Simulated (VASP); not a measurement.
OSZICAR of a VASP run on C31Si32:

**OSZICAR**
```
...
RMM:   2    -0.474739826623E+03   -0.64306E-01   -0.31494E+00   632   0.436E+00    0.155E+00
RMM:   3    -0.474708796854E+03    0.31030E-01   -0.58969E-01   636   0.176E+00    0.839E-01
RMM:   4    -0.474708287877E+03    0.50898E-03   -0.11069E-01   645   0.745E-01    0.395E-01
RMM:   5    -0.474709620696E+03   -0.13328E-02   -0.21910E-02   662   0.340E-01    0.174E-01
RMM:   6    -0.474709938523E+03   -0.31783E-03   -0.40897E-03   657   0.150E-01    0.958E-02
RMM:   7    -0.474710002156E+03   -0.63633E-04   -0.10982E-03   653   0.746E-02    0.312E-02
RMM:   8    -0.474710016325E+03   -0.14169E-04   -0.19581E-04   657   0.346E-02    0.174E-02
RMM:   9    -0.474710018800E+03   -0.24749E-05   -0.57802E-05   553   0.182E-02
   2 F= -.47471002E+03 E0= -.47470236E+03  d E =-.704295E+00  mag=     1.0000
       N       E                     dE             d eps       ncg     rms          rms(c)
DAV:   1    -0.474835625758E+03   -0.12561E+00   -0.11592E+01   672   0.896E+00    0.963E-01
RMM:   2    -0.474837392554E+03   -0.17668E-02   -0.23160E-01   632   0.117E+00    0.427E-01
RMM:   3    -0.474835163844E+03    0.22287E-02   -0.47857E-02   636   0.484E-01    0.213E-01
RMM:   4    -0.474835263441E+03   -0.99598E-04   -0.84400E-03   650   0.205E-01    0.990E-02
RMM:   5    -0.474835341694E+03   -0.78253E-04   -0.17052E-03   657   0.944E-02    0.377E-02
RMM:   6    -0.474835367829E+03   -0.26135E-04   -0.34522E-04   663   0.421E-02    0.233E-02
RMM:   7    -0.474835371740E+03   -0.39116E-05   -0.82587E-05   618   0.204E-02
   3 F= -.47483537E+03 E0= -.47482648E+03  d E =-.829648E+00  mag=     1.0000
       N       E                     dE             d eps       ncg     rms          rms(c)
DAV:   1    -0.475013184986E+03   -0.17782E+00   -0.10438E+01   660   0.841E+00    0.960E-01
RMM:   2    -0.475028598719E+03   -0.15414E-01   -0.30409E-01   632   0.138E+00    0.467E-01
RMM:   3    -0.475027627623E+03    0.97110E-03   -0.56151E-02   637   0.558E-01    0.234E-01
RMM:   4    -0.475028178798E+03   -0.55117E-03   -0.11230E-02   645   0.236E-01    0.110E-01
RMM:   5    -0.475028349490E+03   -0.17069E-03   -0.20279E-03   661   0.107E-01    0.529E-02
RMM:   6    -0.475028394752E+03   -0.45262E-04   -0.48844E-04   672   0.494E-02    0.254E-02
RMM:   7    -0.475028398407E+03   -0.36550E-05   -0.81923E-05   597   0.221E-02
   4 F= -.47502840E+03 E0= -.47502532E+03  d E =-.193027E+00  mag=     1.0000
       N       E                     dE             d eps       ncg     rms          rms(c)
DAV:   1    -0.475034893710E+03   -0.64990E-02   -0.54729E-01   720   0.193E+00    0.217E-01
RMM:   2    -0.475035679960E+03   -0.78625E-03   -0.15862E-02   632   0.313E-01    0.107E-01
RMM:   3    -0.475035644316E+03    0.35644E-04   -0.29897E-03   637   0.128E-01    0.570E-02
RMM:   4    -0.475035680224E+03   -0.35908E-04   -0.63092E-04   650   0.547E-02    0.277E-02
RMM:   5    -0.475035690598E+03   -0.10374E-04   -0.11075E-04   644   0.247E-02    0.123E-02
RMM:   6    -0.475035693103E+03   -0.25048E-05   -0.24008E-05   399   0.115E-02
   5 F= -.47503569E+03 E0= -.47503327E+03  d E =-.200321E+00  mag=     1.0000
       N       E                     dE             d eps       ncg     rms          rms(c)
DAV:   1    -0.475089731557E+03   -0.54041E-01   -0.84621E+00   656   0.758E+00    0.856E-01
RMM:   2    -0.475096494823E+03   -0.67633E-02   -0.21630E-01   632   0.114E+00    0.394E-01
RMM:   3    -0.475095818267E+03    0.67656E-03   -0.41906E-02   634   0.471E-01    0.207E-01
RMM:   4    -0.475096265811E+03   -0.44754E-03   -0.83752E-03   654   0.197E-01    0.101E-01
RMM:   5    -0.475096344023E+03   -0.78212E-04   -0.12642E-03   639   0.879E-02    0.397E-02
RMM:   6    -0.475096372334E+03   -0.28312E-04   -0.32975E-04   669   0.415E-02    0.214E-02
RMM:   7    -0.475096375666E+03   -0.33316E-05   -0.64609E-05   564   0.188E-02
   6 F= -.47509638E+03 E0= -.47509403E+03  d E =-.606826E-01  mag=     1.0000
       N       E                     dE             d eps       ncg     rms          rms(c)
DAV:   1    -0.475098107419E+03   -0.17351E-02   -0.18374E-01   720   0.112E+00    0.127E-01
RMM:   2    -0.475098240035E+03   -0.13262E-03   -0.46702E-03   632   0.167E-01    0.577E-02
RMM:   3    -0.475098224198E+03    0.15837E-04   -0.89104E-04   634   0.683E-02    0.324E-02
RMM:   4    -0.475098231621E+03   -0.74230E-05   -0.17925E-04   655   0.283E-02    0.158E-02
RMM:   5    -0.475098232499E+03   -0.87789E-06   -0.26008E-05   401   0.125E-02
   7 F= -.47509823E+03 E0= -.47509588E+03  d E =-.625394E-01  mag=     1.0000
       N       E                     dE             d eps       ncg     rms          rms(c)
DAV:   1    -0.475113449960E+03   -0.15218E-01   -0.26003E+00   656   0.429E+00    0.461E-01
RMM:   2    -0.475115592437E+03   -0.21425E-02   -0.50997E-02   632   0.563E-01    0.209E-01
RMM:   3    -0.475115081021E+03    0.51142E-03   -0.10380E-02   634   0.234E-01    0.103E-01
RMM:   4    -0.475115095241E+03   -0.14219E-04   -0.23428E-03   639   0.105E-01    0.453E-02
RMM:   5    -0.475115160970E+03   -0.65729E-04   -0.39883E-04   668   0.462E-02    0.278E-02
RMM:   6    -0.475115161434E+03   -0.46387E-06   -0.73763E-05   585   0.202E-02
   8 F= -.47511516E+03 E0= -.47511218E+03  d E =-.169289E-01  mag=     1.0000
       N       E                     dE             d eps       ncg     rms          rms(c)
DAV:   1    -0.475115190491E+03   -0.29521E-04   -0.54253E-03   736   0.195E-01    0.237E-02
RMM:   2    -0.475115200830E+03   -0.10339E-04   -0.13311E-04   632   0.285E-02    0.121E-02
RMM:   3    -0.475115199481E+03    0.13488E-05   -0.35407E-05   467   0.130E-02    0.643E-03
RMM:   4    -0.475115199490E+03   -0.86075E-08   -0.82072E-06   380   0.611E-03
   9 F= -.47511520E+03 E0= -.47511223E+03  d E =-.169670E-01  mag=     1.0000
       N       E                     dE             d eps       ncg     rms          rms(c)
DAV:   1    -0.475119147433E+03   -0.39480E-02   -0.59807E-01   656   0.204E+00    0.250E-01
RMM:   2    -0.475121382032E+03   -0.22346E-02   -0.19433E-02   632   0.349E-01    0.127E-01
RMM:   3    -0.475121304416E+03    0.77615E-04   -0.33263E-03   634   0.139E-01    0.713E-02
RMM:   4    -0.475121242186E+03    0.62230E-04   -0.10027E-03   635   0.668E-02    0.267E-02
RMM:   5    -0.475121267498E+03   -0.25312E-04   -0.15857E-04   663   0.296E-02    0.167E-02
RMM:   6    -0.475121269266E+03   -0.17678E-05   -0.28133E-05   417   0.124E-02
  10 F= -.47512127E+03 E0= -.47512002E+03  d E =-.606978E-02  mag=     1.0000
       N       E                     dE             d eps       ncg     rms          rms(c)
DAV:   1    -0.475121377864E+03   -0.11037E-03   -0.16256E-02   744   0.336E-01    0.400E-02
RMM:   2    -0.475121429698E+03   -0.51833E-04   -0.51892E-04   632   0.578E-02    0.202E-02
RMM:   3    -0.475121429351E+03    0.34643E-06   -0.82754E-05   631   0.224E-02    0.113E-02
RMM:   4    -0.475121428484E+03    0.86693E-06   -0.22989E-05   386   0.104E-02
  11 F= -.47512143E+03 E0= -.47512040E+03  d E =-.622899E-02  mag=     1.0000
       N       E                     dE             d eps       ncg     rms          rms(c)
DAV:   1    -0.475122323740E+03   -0.89439E-03   -0.21095E-01   656   0.122E+00    0.147E-01
RMM:   2    -0.475122984756E+03   -0.66102E-03   -0.69870E-03   632   0.212E-01    0.748E-02
RMM:   3    -0.475122962131E+03    0.22625E-04   -0.11221E-03   634   0.822E-02    0.402E-02
RMM:   4    -0.475122954680E+03    0.74510E-05   -0.30462E-04   636   0.376E-02    0.161E-02
RMM:   5    -0.475122960211E+03   -0.55312E-05   -0.44951E-05   487   0.163E-02
  12 F= -.47512296E+03 E0= -.47512236E+03  d E =-.153173E-02  mag=     1.0000
       N       E                     dE             d eps       ncg     rms          rms(c)
DAV:   1    -0.475123005498E+03   -0.50818E-04   -0.51120E-03   720   0.190E-01    0.216E-02
RMM:   2    -0.475123016693E+03   -0.11195E-04   -0.15334E-04   632   0.314E-02    0.106E-02
RMM:   3    -0.475123015373E+03    0.13202E-05   -0.23345E-05   383   0.118E-02    0.570E-03
RMM:   4    -0.475123014944E+03    0.42880E-06   -0.45679E-06   367   0.475E-03
  13 F= -.47512301E+03 E0= -.47512236E+03  d E =-.158646E-02  mag=     1.0000
       N       E                     dE             d eps       ncg     rms          rms(c)
DAV:   1    -0.475123478710E+03   -0.46334E-03   -0.49424E-02   656   0.592E-01    0.669E-02
RMM:   2    -0.475123563464E+03   -0.84754E-04   -0.13876E-03   632   0.941E-02    0.326E-02
RMM:   3    -0.475123559452E+03    0.40122E-05   -0.22389E-04   639   0.361E-02    0.179E-02
RMM:   4    -0.475123558558E+03    0.89386E-06   -0.55313E-05   558   0.161E-02
  14 F= -.47512356E+03 E0= -.47512266E+03  d E =-.543614E-03  mag=     1.0000
       N       E                     dE             d eps       ncg     rms          rms(c)
DAV:   1    -0.475123561133E+03   -0.16809E-05   -0.18997E-04   696   0.366E-02    0.649E-03
RMM:   2    -0.475123561916E+03   -0.78361E-06   -0.87785E-06   362   0.769E-03    0.401E-03
RMM:   3    -0.475123562011E+03   -0.94828E-07   -0.13015E-06   330   0.290E-03    0.247E-03
RMM:   4    -0.475123561996E+03    0.14887E-07   -0.16303E-07   154   0.149E-03
  15 F= -.47512356E+03 E0= -.47512265E+03  d E =-.547052E-03  mag=     1.0000
       N       E                     dE             d eps       ncg     rms          rms(c)
DAV:   1    -0.475123858586E+03   -0.29658E-03   -0.38416E-02   656   0.526E-01    0.475E-02
RMM:   2    -0.475123871232E+03   -0.12645E-04   -0.54177E-04   632   0.582E-02    0.212E-02
RMM:   3    -0.475123866030E+03    0.52014E-05   -0.11706E-04   638   0.241E-02    0.102E-02
RMM:   4    -0.475123867210E+03   -0.11795E-05   -0.25103E-05   414   0.104E-02
  16 F= -.47512387E+03 E0= -.47512296E+03  d E =-.305214E-03  mag=     1.0000
```

Q: Which electronic solver shows in the log?

A: Blocked Davidson (DAV) opens each ionic step, and RMM-DIIS (RMM) then takes over. The INCAR had ALGO = Fast.

Q: How was spin treated?

A: Collinear spin (ISPIN = 2): the summary line carries one mag value, 1.00 μB in the cell.

Q: Can the final energy be trusted as converged?

A: Self-consistency was reached. It stopped with EDIFF = 1E-5, NELM = 100, NSW = 60 and EDIFFG = -0.03 after 16 ionic steps (PBE GGA, plane waves, VASP's PBE PAW potentials (set 64)).  The cell is charged, with a uniform compensating background. The supercell is sampled at Γ alone, which is coarse: total energies, pressure and levels can be off, energies of defects by several tenths of an eV.

The cell is a supercell with a defect, built from SiC (zinc blende): vac_C, charge +1. The total moment is imposed (NUPDOWN), so this need not be the lowest spin state. The site moments are at most about 0.01 μB and spread over the whole cell: the unpaired electron is delocalised, not bound at the vacancy. So the energy, though converged, isn't that of a +1 vacancy with a localised electron.
